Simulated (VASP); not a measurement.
OSZICAR of a VASP run on La (distorted dhcp):

### OSZICAR
```
       N       E                     dE             d eps       ncg     rms          rms(c)
DAV:   1     0.537247196295E+03    0.53725E+03   -0.12775E+04  4288   0.185E+03
DAV:   2     0.971213805738E+02   -0.44013E+03   -0.43533E+03  6416   0.440E+02
DAV:   3    -0.507376091841E+01   -0.10220E+03   -0.10127E+03  7666   0.261E+02
DAV:   4    -0.174281249087E+02   -0.12354E+02   -0.12154E+02  7896   0.871E+01
DAV:   5    -0.192544763680E+02   -0.18264E+01   -0.17744E+01  8440   0.304E+01    0.486E+00
DAV:   6    -0.194659783983E+02   -0.21150E+00   -0.24019E+00  8176   0.109E+01    0.247E+00
DAV:   7    -0.194950381159E+02   -0.29060E-01   -0.37135E-01  8368   0.414E+00    0.645E-01
DAV:   8    -0.195001091769E+02   -0.50711E-02   -0.78787E-02  8168   0.164E+00    0.402E-01
DAV:   9    -0.195034092648E+02   -0.33001E-02   -0.16444E-02  7352   0.876E-01    0.181E-01
DAV:  10    -0.195053446236E+02   -0.19354E-02   -0.68690E-03  7832   0.538E-01    0.116E-01
DAV:  11    -0.195056774791E+02   -0.33286E-03   -0.24030E-03  7928   0.314E-01    0.534E-02
DAV:  12    -0.195056610576E+02    0.16421E-04   -0.28054E-04  7920   0.124E-01    0.347E-02
DAV:  13    -0.195056611404E+02   -0.82750E-07   -0.61930E-05  7416   0.570E-02    0.155E-02
DAV:  14    -0.195056632909E+02   -0.21505E-05   -0.18719E-05  6480   0.365E-02    0.299E-03
DAV:  15    -0.195056625134E+02    0.77743E-06   -0.25107E-06  4328   0.216E-02
   1 F= -.19505663E+02 E0= -.19505837E+02  d E =0.524439E-03
```

Which electronic solver shows in the log?

It is blocked Davidson (ALGO = Normal, or the opening steps of other solvers). The INCAR had ALGO = Normal.

Can the final energy be trusted as converged?

Self-consistency was reached. It stopped with EDIFF = 1E-6, NELM = 100 (PBE GGA, plane waves, VASP's PBE PAW potentials (set 64)).

The crystal is La in a deliberately distorted dhcp structure: the cell is strained in the plane and one atom is shifted off its ideal site, which lowers the space group to Pm. Neither the cell nor the atoms were relaxed, so the energy is not that of ideal dhcp La.
